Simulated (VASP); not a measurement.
A convergence study with VASP on Ho (space group no. 194 when undisturbed): a few settings are varied, all else stays as given below, so the limit is that of these other settings. One atom is moved off its site, so that forces are finite.

```yaml
crystal:
  lattice:
    - [1.79537, -3.10967, 0.00000]
    - [1.79537, 3.10967, 0.00000]
    - [0.00000, 0.00000, 5.63686]
  atoms:
    - { symbol: Ho, position: [0.33333, 0.66667, 0.25887], spin: 4.0 }
    - { symbol: Ho, position: [0.66667, 0.33333, 0.75000], spin: 4.0 }
```

The numbers are results of PBE GGA, VASP's PBE PAW potentials (set 64) (plane waves; VASP 6.6.1), not measurements. The last row used: 300 eV cut-off, 19×19×10 Γ-centred mesh shifted by (0.5, 0.5, 0.5), Gaussian smearing of 0.10 eV, potentials Ho.

```tsv
setting	E (eV/atom)	pressure (GPa)	largest force (eV/Å)	moment (μB)	irreducible k-points
2×2×2 mesh	-6.2394	4.21	0.223	7.244	3
3×3×2 mesh	-6.4223	2.06	0.225	7.537	6
4×4×2 mesh	-6.4100	1.83	0.218	7.693	10
4×4×3 mesh	-6.4446	1.01	0.209	7.192	16
5×5×3 mesh	-6.4372	1.19	0.212	7.248	24
6×6×3 mesh	-6.4381	1.29	0.215	7.287	33
6×6×4 mesh	-6.4358	1.16	0.205	6.985	42
7×7×4 mesh	-6.4340	1.14	0.203	6.973	56
8×8×4 mesh	[?]	1.18	0.204	[?]	72
8×8×5 mesh	-6.4340	1.17	0.203	7.232	92
9×9×5 mesh	-6.4337	1.14	0.204	7.207	115
10×10×6 mesh	-6.4366	1.15	0.209	7.186	165
11×11×6 mesh	-6.4363	1.16	0.209	7.192	198
12×12×7 mesh	[?]	1.18	0.206	[?]	276
14×14×8 mesh	-6.4354	1.17	0.206	7.177	420
15×15×9 mesh	-6.4357	1.17	0.207	7.162	544
17×17×9 mesh	-6.4357	1.17	0.207	7.165	693
19×19×10 mesh	-6.4354	1.18	0.207	7.161	950
```

What belongs in the gaps?

- 12×12×7 mesh, E (eV/atom): -6.4353
- 12×12×7 mesh, moment (μB): 7.130
- 8×8×4 mesh, E (eV/atom): -6.4349
- 8×8×4 mesh, moment (μB): 7.013

Left out are rungs that failed or repeat a setting and relaxations that didn't move; long series are thinned to 24 rows.

The structure is a typed Ho crystal (space group no. 194). The cell was not relaxed at this level, it is distorted from the ideal structure. The moment is the total spin moment of the two-atom cell, not per atom. The spin order is the ferromagnetic one that the start imposed; others were not tried in this run. Plain PBE describes the open 4f shell of Ho poorly, so the table shows convergence with the mesh, not the metal's true magnetic state.
